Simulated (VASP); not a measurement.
# SrLi3Y3Al9 in VASP: further runs

Runs on SrLi3Y3Al9. Level: PBE. Tasks: single point.

Everything below comes from runs of VASP 6.6.1. Logs are shortened: lines on timing, memory, paths and dates and some standing lists are left out, and cuts for length are marked.

## 1. The cell of the first run

The cell holds a disordered packing, 16 atoms: a = 7.219 Å, b = 7.162 Å, c = 7.507 Å, α = 89.94°, β = 89.24°, γ = 89.82°.

## 2. Single point, PBE

Contents of INCAR:

```
PREC = Accurate
ENCUT = 520
EDIFF = 1E-6
ISMEAR = -1
SIGMA = 0.0508
LREAL = Auto
LASPH = T
NELM = 100
ALGO = Normal
ISIF = 2
LWAVE = F
LCHARG = F
GGA = PE
ISYM = 0
NBANDS = 54
```

Contents of KPOINTS:

```
Automatic mesh
0
Gamma
  1 1 1
  0.25 0.25 0.25
```

Contents of POSCAR:

```
SrLi3Y3Al9
1.0
    7.2183580000      0.0114960000      0.0489650000
    0.0114960000      7.1617070000      0.0039830000
    0.0489650000      0.0039830000      7.5063760000
Al Y Li Sr
9 3 3 1
Direct
    0.4062059840      0.7343172139      0.1075885805
    0.9123832711      0.5047622241      0.7032608925
    0.9457771653      0.3531410444      0.0250203907
    0.3876658898      0.1020072958      0.6294321847
    0.5850437290      0.0622795437      0.9504125925
    0.5488848208      0.4922444219      0.5351990422
    0.4051068127      0.7660183628      0.7664627903
    0.7519617899      0.8263856218      0.6145505763
    0.6038121363      0.4892985573      0.9040101991
    0.3142405663      0.3010117109      0.2060791094
    0.1251974517      0.7534370666      0.4592558069
    0.9101544563      0.2077977346      0.4610529274
    0.6291097824      0.9510332923      0.3128212168
    0.2238883234      0.4128454435      0.7758165784
    0.7706759226      0.5689134281      0.2392741679
    0.0191185772      0.8881037780      0.9714209016
```

Potentials or basis: VASP PAW PBE potentials, release 64 (Al, Y_sv, Li_sv, Sr_sv).

Started as:

```console
> cat potpaw_PBE.64/Al/POTCAR potpaw_PBE.64/Y_sv/POTCAR potpaw_PBE.64/Li_sv/POTCAR potpaw_PBE.64/Sr_sv/POTCAR > POTCAR
> mpirun -np 1 vasp_std > vasp.out
```

OUTCAR:

```text
PREC = Accurate
   ENCUT = 520
   EDIFF = 1E-6
   ISMEAR = -1
   LREAL = Auto
   LASPH = T
   NELM = 100
   ISIF = 2
   GGA = PE
   ISYM = 0

 ion  position               nearest neighbor table
   1  0.406  0.734  0.108-   7 2.57   9 2.72  13 2.73   5 2.92  16 3.18  10 3.26  11 3.31
   2  0.912  0.505  0.703-  14 2.41   3 2.66   8 2.66   9 2.68  12 2.80   6 2.93  11 2.97  16 3.50

   3  0.946  0.353  0.025-  15 2.55   2 2.66  14 2.76   9 2.81  10 3.02  16 3.39  12 3.44  16 3.89

   4  0.388  0.102  0.629-   7 2.62  14 2.74   5 2.83   6 3.11   8 3.28  11 3.40  10 3.53  12 3.76
                            16 3.98
   5  0.585  0.062  0.950-   4 2.83  13 2.86   7 2.86   1 2.92   9 3.08  10 3.21   8 3.25  16 3.37

   6  0.549  0.492  0.535-  15 2.78   9 2.80   7 2.81   8 2.88   2 2.93   4 3.11  10 3.31  12 3.35
                            11 3.63
   7  0.405  0.766  0.766-   1 2.57   4 2.62   9 2.66   8 2.77   6 2.81  14 2.85   5 2.86  11 3.09
                            16 3.28
   8  0.752  0.826  0.615-  13 2.60   2 2.66   7 2.77   6 2.88  11 2.97  12 3.17   5 3.25   4 3.28
                            16 3.35
   9  0.604  0.489  0.904-   7 2.66   2 2.68   1 2.72   6 2.80   3 2.81  15 2.86  14 2.97   5 3.08
                            10 3.35  16 4.18
  10  0.314  0.301  0.206-   3 3.02   5 3.21   1 3.26   6 3.31   9 3.35  14 3.40  13 3.48   4 3.53
                            12 3.53  11 3.99  16 4.07
  11  0.125  0.753  0.459-   8 2.97   2 2.97   7 3.09   1 3.31  15 3.34   4 3.40  12 3.60   6 3.63
                            16 3.87  10 3.99  16 4.03  12 4.21
  12  0.910  0.208  0.461-   2 2.80  13 2.97   8 3.17  15 3.24   6 3.35   3 3.44  10 3.53  11 3.60
                             4 3.76  11 4.21  16 4.39  16 4.54
  13  0.629  0.951  0.313-   8 2.60   1 2.73   5 2.86  12 2.97  10 3.48  16 3.81
  14  0.224  0.413  0.776-   2 2.41   4 2.74   3 2.76   7 2.85   9 2.97  10 3.40
  15  0.771  0.569  0.239-   3 2.55   6 2.78   9 2.86  12 3.24  11 3.34  16 3.52
  16  0.019  0.888  0.971-   1 3.18   7 3.28   8 3.35   5 3.37   3 3.39   2 3.50  15 3.52  13 3.81
                            11 3.87   3 3.89   4 3.98  11 4.03  10 4.07   9 4.18  12 4.39  12 4.54

IMPORTANT INFORMATION: All symmetrisations will be switched off!
NOSYMM: (Re-)initialisation of all symmetry stuff for point group C_1.

----------------------------------------------------------------------------------------

                                     Primitive cell

  volume of cell :     388.0296

  direct lattice vectors                    reciprocal lattice vectors
     7.218358000  0.011496000  0.048965000     0.138542144 -0.000221886 -0.000903609
     0.011496000  7.161707000  0.003983000    -0.000221886  0.139631912 -0.000072643
     0.048965000  0.003983000  7.506376000    -0.000903609 -0.000072643  0.133226011

  length of vectors
     7.218533227  7.161717334  7.506536757     0.138545269  0.139632107  0.133229096

  position of ions in fractional coordinates (direct lattice)
     0.406205984  0.734317214  0.107588580
     0.912383271  0.504762224  0.703260892
     0.945777165  0.353141044  0.025020391
     0.387665890  0.102007296  0.629432185
     0.585043729  0.062279544  0.950412593
     0.548884821  0.492244422  0.535199042
     0.405106813  0.766018363  0.766462790
     0.751961790  0.826385622  0.614550576
     0.603812136  0.489298557  0.904010199
     0.314240566  0.301011711  0.206079109
     0.125197452  0.753437067  0.459255807
     0.910154456  0.207797735  0.461052927
     0.629109782  0.951033292  0.312821217
     0.223888323  0.412845443  0.775816578
     0.770675923  0.568913428  0.239274168
     0.019118577  0.888103778  0.971420902

  ion indices of the primitive-cell ions
   primitive index   ion index
                 1           1
                 2           2
                 3           3
                 4           4
                 5           5
                 6           6
                 7           7
                 8           8
                 9           9
                10          10
                11          11
                12          12
                13          13
                14          14
                15          15
                16          16

----------------------------------------------------------------------------------------

 KPOINTS: Automatic mesh

Automatic generation of k-mesh.
 Grid dimensions read from file:
 generate k-points for:    1    1    1

 Generating k-lattice:

  Cartesian coordinates                     Fractional coordinates (reciprocal lattice)
     0.138542144 -0.000221886 -0.000903609     1.000000000 -0.000000000  0.000000000
    -0.000221886  0.139631912 -0.000072643     0.000000000  1.000000000  0.000000000
    -0.000903609 -0.000072643  0.133226011    -0.000000000 -0.000000000  1.000000000

  Length of vectors
     0.138545269  0.139632107  0.133229096

  Shift w.r.t. Gamma in fractional coordinates (k-lattice)
     0.250000000  0.250000000  0.250000000

 Subroutine IBZKPT returns following result:
 ===========================================

 Found      1 irreducible k-points:

 Following reciprocal coordinates:
            Coordinates               Weight
  0.250000  0.250000  0.250000      2.000000
   k-points           NKPTS =      1   k-points in BZ     NKDIM =      1   number of bands    NBANDS=     54
   number of dos      NEDOS =    301   number of ions     NIONS =     16
   total plane-waves  NPLWV = 163296
   dimension x,y,z NGX =    54 NGY =   54 NGZ =   56
   dimension x,y,z NGXF=   108 NGYF=  108 NGZF=  112
   ions per type =               9   3   3   1
   NGX,Y,Z   is equivalent  to a cutoff of  12.44, 12.54, 12.40 a.u.
   NGXF,Y,Z  is equivalent  to a cutoff of  24.87, 25.07, 24.80 a.u.
 SYSTEM =  unknown system
   PREC   = accura    normal or accurate (medium, high low for compatibility)
   ISTART =      0    job   : 0-new  1-cont  2-samecut
   ICHARG =      2    charge: 1-file 2-atom 10-const
   ISPIN  =      1    spin polarized calculation?
   LNONCOLLINEAR =      F non collinear calculations
   LSORBIT =      F    spin-orbit coupling
   LASPH  =      T    aspherical Exc in radial PAW
   ENCUT  =  520.0 eV  38.22 Ry    6.18 a.u.  13.42 13.32 13.96*2*pi/ulx,y,z
   NELM   =    100;   NELMIN=  2; NELMDL= -5     # of ELM steps
   EDIFF  = 0.1E-05   stopping-criterion for ELM
   LREAL  =      T    real-space projection
   EDIFFG = 0.1E-04   stopping-criterion for IOM
   NSW    =      0    number of steps for IOM
   IBRION =     -1    ionic relax: 0-MD 1-quasi-New 2-CG
   NFREE  =      0    steps in history (QN), initial steepest desc. (CG)
   ISIF   =      2    stress and relaxation
   ISYM   =      0    0-nonsym 1-usesym 2-fastsym
   POTIM  = 0.5000    time-step for ionic-motion
   TEBEG  =    0.0;   TEEND  =   0.0 temperature during run
   PSTRESS=    0.0 pullay stress
   NELECT =      79.0000    total number of electrons
   NUPDOWN=      -1.0000    fix difference up-down
   EMIN   =  10.00;   EMAX   =-10.00  energy-range for DOS
   EFERMI =   0.00;   METHOD = LEGACY
   ISMEAR =    -1;   SIGMA  =   0.05  broadening in eV -4-tet -1-fermi 0-gaus
   EFERMI_NEDOS =   21; number of points for ismear=-14 and -15
   IALGO  =     38    algorithm
   IMIX   =      4    mixing-type and parameters
     AMIX     =   0.40;   BMIX     =  1.00
     AMIX_MAG =   1.60;   BMIX_MAG =  1.00
  volume/ion in A,a.u.               =      24.25       163.66
  Fermi-wavevector in a.u.,A,eV,Ry     =   0.963080  1.819957 12.619711  0.927523
  Thomas-Fermi vector in A             =   2.092594
   LORBIT       =      0    0 simple, 1 ext, 2 COOP (PROOUT), +10 PAW based schemes
   GGA     = PE    functional components
   LHFCALC =     F    Hartree Fock is set to
   AEXX    =    0.0000 exact exchange contribution
   IVDW    =     0    specifies the selected vdW correction
   LEPSILON=     F    determine dielectric tensor
   LRPA    =     F    only Hartree local field effects (RPA)
 non-spin polarized calculation
  energy-cutoff  :      520.00
  volume of cell :      388.03
 maximum number of plane-waves:     10439
 NGX is ok and might be reduce to    54
   NGX = 27   NGY = 27   NGZ = 27

 number of electron      78.9999995 magnetization

 Free energy of the ion-electron system (eV)
  ---------------------------------------------------
  ext. energy  EPLUGINS =         0.00000000
  ---------------------------------------------------
  free energy    TOTEN  =       -60.49662613 eV

  energy without entropy =      -60.39647132  energy(sigma->0) =      -60.44654873

 E-fermi :   3.6574     XC(G=0):  -8.8493

 val. band max:        3.6413723197   @ k =   0.2500   0.2500   0.2500
 cond. band min:       3.9626868788   @ k =   0.2500   0.2500   0.2500
 fundamental gap:      0.3213145591
 Fermi energy:         3.6574437247

 k-point     1 :       0.2500    0.2500    0.2500
  band No.  band energies     occupation
      1     -42.4482      2.00000
      2     -42.3822      2.00000
      3     -42.2528      2.00000
      4     -39.5365      2.00000
      5     -39.4141      2.00000
      6     -39.2179      2.00000
      7     -31.8121      2.00000
      8     -19.5418      2.00000
      9     -19.5095      2.00000
     10     -19.4827      2.00000
     11     -19.4576      2.00000
     12     -19.3552      2.00000
     13     -19.3369      2.00000
     14     -19.2422      2.00000
     15     -19.1907      2.00000
     16     -19.1357      2.00000
     17     -13.8993      2.00000
     18     -13.8500      2.00000
     19     -13.8312      2.00000
     20      -4.5514      2.00000
     21      -3.0391      2.00000
     22      -2.3663      2.00000
     23      -2.0680      2.00000
     24      -0.9780      2.00000
     25      -0.5057      2.00000
     26      -0.0762      2.00000
     27       0.1506      2.00000
     28       0.3923      2.00000
     29       1.1088      2.00000
     30       1.6006      2.00000
     31       1.9046      2.00000
     32       2.1549      2.00000
     33       2.2701      2.00000
     34       2.2976      2.00000
     35       2.5750      2.00000
     36       2.7221      2.00000
     37       2.9904      2.00000
     38       3.3191      1.99744
     39       3.5331      1.84076
     40       3.6414      1.15688
     41       3.9627      0.00490
     42       4.2395      0.00002
     43       4.4326      0.00000
     44       4.5941      0.00000
     45       4.7644      0.00000
     46       4.9362      0.00000
     47       5.1340      0.00000
     48       5.2418      0.00000
     49       5.3202      0.00000
     50       5.4793      0.00000
     51       5.6892      0.00000
 [bands above 51 left out]

------------------------ aborting loop because EDIFF is reached ----------------------------------------

  FORCE on cell =-STRESS in cart. coord.  units (eV):
  Direction    XX          YY          ZZ          XY          YZ          ZX
  --------------------------------------------------------------------------------------
  -------------------------------------------------------------------------------------
  Total       -3.5466926    -10.4779317      0.1463405     -6.5432228     -3.2993421     -1.5600272
  in kB      -14.6443229    -43.2634666      0.6042413    -27.0170211    -13.6230108     -6.4413653
  external PRESSURE =     -19.1011827 kB  Pullay stress =       0.0000000 kB

 VOLUME and BASIS-vectors are now :
 -----------------------------------------------------------------------------
  energy-cutoff  :      520.00
  volume of cell :      388.03
      direct lattice vectors                 reciprocal lattice vectors
     7.218358000  0.011496000  0.048965000     0.138542144 -0.000221886 -0.000903609
     0.011496000  7.161707000  0.003983000    -0.000221886  0.139631912 -0.000072643
     0.048965000  0.003983000  7.506376000    -0.000903609 -0.000072643  0.133226011

 POSITION                                       TOTAL-FORCE (eV/Angst)
 -----------------------------------------------------------------------------------
      2.94585      5.26406      0.83042         0.132113     -0.237277      0.669234
      6.62615      3.62825      5.32563        -0.913513      0.610312      0.158748
      6.83224      2.54007      0.23553         0.101213     -0.490872     -0.052582
      2.83030      0.73751      4.74414        -0.009161      0.194968     -0.958045
      4.27031      0.45654      7.16305        -0.033936     -0.109840     -0.008505
      3.99391      3.53375      4.04624        -0.167694     -0.179452     -0.178657
      2.97054      5.49371      5.77625         0.153496      0.266487     -0.671186
      5.46752      5.92942      4.65316        -0.512237      0.355268      0.087643
      4.40842      3.51475      6.81735         0.433724     -0.513284      0.431322
      2.28185      2.16019      1.56349         0.366853      0.235431      0.761507
      0.93487      5.39916      3.45648         0.872862     -0.355407     -0.322388
      6.59479      1.50049      3.50623        -0.093666     -0.090988     -0.179277
      4.56739      6.81950      2.38275        -0.320079     -0.086595     -0.216849
      1.65884      2.96234      5.83618         0.607990     -0.144366      0.018057
      5.58127      4.08420      1.83608        -0.508847      0.390599      0.371938
      0.19578      6.36443      7.29632        -0.109118      0.155017      0.089039
 -----------------------------------------------------------------------------------
    total drift:                                0.007288     -0.006572     -0.010118

  FREE ENERGIE OF THE ION-ELECTRON SYSTEM (eV)
  ---------------------------------------------------
  free  energy   TOTEN  =       -60.4966261345 eV

  energy  without entropy=      -60.3964713193  energy(sigma->0) =      -60.44654873
```

Wall time 1.9 min (1 thread of Intel Xeon 8259CL, shared host); peak memory 0.4 GiB.

What came out:

- Free energy: -60.4966 eV
- Largest force: 1.110 eV/Å
- Band gap on the k mesh: zero (an odd number of electrons rules out a gap without spin polarisation)

Forces on the atoms (eV/Å):
```
Al   0.132 -0.237  0.669
Al  -0.914  0.610  0.159
Al   0.101 -0.491 -0.053
Al  -0.009  0.195 -0.958
Al  -0.034 -0.110 -0.009
Al  -0.168 -0.179 -0.179
Al   0.153  0.266 -0.671
Al  -0.512  0.355  0.088
Al   0.434 -0.513  0.431
Y    0.367  0.235  0.762
Y    0.873 -0.355 -0.322
Y   -0.094 -0.091 -0.179
Li  -0.320 -0.087 -0.217
Li   0.608 -0.144  0.018
Li  -0.509  0.391  0.372
Sr  -0.109  0.155  0.089
```

Caveat: the k points lie up to 0.88 Å⁻¹ apart, too coarse for converged energies and pressures of a metal; the cutoff is under 1.25 times the usual one of these potentials, so pressure, stress and relaxed cells hold a basis-set (Pulay) error; the atoms stand as in a frame of molecular dynamics.

(Continued in part 2 of 3.)
